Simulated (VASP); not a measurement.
Level of theory: r2SCAN meta-GGA, VASP's PBE PAW potentials (set 64) (plane waves; VASP).

Input for VASP

File POSCAR:
```
RbAu
1
    4.1025197403     0.0000000000     0.0000000000
    0.0000000000     4.1025197403     0.0000000000
   -0.0000000000    -0.0000000000     4.1025197403
Rb Au
1 1
Direct
  0.5000000000   0.5000000000   0.5000000000
  0.0000000000   0.0000000000   0.0000000000
```

### KPOINTS
```
kpoints
0
G
  12 12 12
0 0 0
```

**INCAR**
```
! general
SYSTEM  = RbAu
PREC    = Accurate
ENCUT   = 400   ! plane-wave cut-off (eV)
LREAL   = .FALSE.
LASPH   = .TRUE.   ! aspherical one-centre terms
NBANDS  = 42

! electronic loop
EDIFF   = 1E-7   ! SCF stop (eV)
NELM    = 100
ALGO    = Normal
LMAXMIX = 6
LMIXTAU = .TRUE.

! smearing
ISMEAR  = 0   ! Gaussian
SIGMA   = 0.01

! functional
METAGGA = R2SCAN

! output
LWAVE   = .FALSE.
LCHARG  = .FALSE.
NEDOS   = 1001

! other
LOPTICS = .TRUE.
LPEAD   = .TRUE.
CSHIFT  = 0.1
```

POTCAR, in this order: Rb_sv Au (PBE.64 set). Program: vasp_std.

The resulting files:

OSZICAR:
```
       N       E                     dE             d eps       ncg     rms          rms(c)
DAV:   1     0.377998685320E+02    0.37800E+02   -0.66073E+03  7112   0.342E+02
DAV:   2    -0.680795252531E+02   -0.10588E+03   -0.94962E+02  8998   0.112E+02
DAV:   3    -0.721495794918E+02   -0.40701E+01   -0.39998E+01 10758   0.193E+01
DAV:   4    -0.722032507504E+02   -0.53671E-01   -0.53632E-01  8510   0.176E+00
DAV:   5    -0.722037061377E+02   -0.45539E-03   -0.45537E-03  8648   0.182E-01    0.422E+00
DAV:   6    -0.656830898255E+02    0.65206E+01   -0.17957E+00 11984   0.533E+00    0.268E+00
DAV:   7    -0.650790331922E+02    0.60406E+00   -0.17107E-01  7590   0.180E+00    0.154E+00
DAV:   8    -0.648884577131E+02    0.19058E+00   -0.20127E-01  7090   0.185E+00    0.703E-01
DAV:   9    -0.649395580841E+02   -0.51100E-01   -0.26167E-01  7074   0.182E+00    0.732E-01
DAV:  10    -0.651009420549E+02   -0.16138E+00   -0.65748E-02  7234   0.855E-01    0.324E-01
DAV:  11    -0.651239995995E+02   -0.23058E-01   -0.37353E-03  8240   0.233E-01    0.224E-01
DAV:  12    -0.651364760135E+02   -0.12476E-01   -0.54467E-03  7694   0.269E-01    0.796E-02
DAV:  13    -0.651362846206E+02    0.19139E-03   -0.38255E-04  8034   0.806E-02    0.350E-02
DAV:  14    -0.651365984472E+02   -0.31383E-03   -0.28444E-04  7478   0.675E-02    0.117E-02
DAV:  15    -0.651366658966E+02   -0.67449E-04   -0.14647E-05  8856   0.144E-02    0.526E-03
DAV:  16    -0.651366578441E+02    0.80524E-05   -0.60807E-07  8530   0.285E-03    0.553E-03
DAV:  17    -0.651366940196E+02   -0.36175E-04   -0.53275E-06  7346   0.867E-03    0.290E-03
DAV:  18    -0.651367043940E+02   -0.10374E-04   -0.37337E-06  7948   0.802E-03    0.167E-03
DAV:  19    -0.651367043332E+02    0.60862E-07   -0.25587E-07  8150   0.166E-03
   1 F= -.65136704E+02 E0= -.65136704E+02  d E =-.431130E-13
 imaginary and real dielectric function
```

**OUTCAR**
```
------------------------ aborting loop because EDIFF is reached ----------------------------------------
  FORCE on cell =-STRESS in cart. coord.  units (eV):
  Direction    XX          YY          ZZ          XY          YZ          ZX
  --------------------------------------------------------------------------------------
  Total       -0.0236107     -0.0236107     -0.0236107      0.0000000      0.0000000     -0.0000000
  in kB       -0.5478571     -0.5478571     -0.5478571      0.0000000      0.0000000     -0.0000000
  external PRESSURE =      -0.5478571 kB  Pullay stress =       0.0000000 kB
  volume of cell :       69.05
      direct lattice vectors                 reciprocal lattice vectors
     4.102519740  0.000000000  0.000000000     0.243752636  0.000000000  0.000000000
     0.000000000  4.102519740  0.000000000     0.000000000  0.243752636  0.000000000
     0.000000000  0.000000000  4.102519740     0.000000000  0.000000000  0.243752636
 POSITION                                       TOTAL-FORCE (eV/Angst)
 -----------------------------------------------------------------------------------
      2.05126      2.05126      2.05126         0.000000      0.000000      0.000000
      0.00000      0.00000      0.00000         0.000000      0.000000      0.000000
 -----------------------------------------------------------------------------------
    total drift:                                0.000000      0.000000      0.000000
  FREE ENERGIE OF THE ION-ELECTRON SYSTEM (eV)
  ---------------------------------------------------
  free  energy   TOTEN  =       -65.1367043332 eV

  energy  without entropy=      -65.1367043332  energy(sigma->0) =      -65.13670433

 plasma frequency squared (from intraband transitions) (eV^2)
  --------------------------------------------------------------------------------------
       0.000       0.000       0.000
       0.000       0.000       0.000
       0.000       0.000       0.000

 plasma frequency squared (from interband transitions, int dw w eps(2)(w)) (eV^2)
  --------------------------------------------------------------------------------------
     358.946       0.000       0.000      -0.000       0.000      -0.000
       0.000       0.000     358.946       0.000      -0.000       0.000
       0.000       0.000      -0.000      -0.000     358.946       0.000
```
(Selected blocks of OUTCAR.)

The structure comes from a computed database's RbAu entry (Pm-3m); how it stands against other phases isn't given here. It was relaxed first.
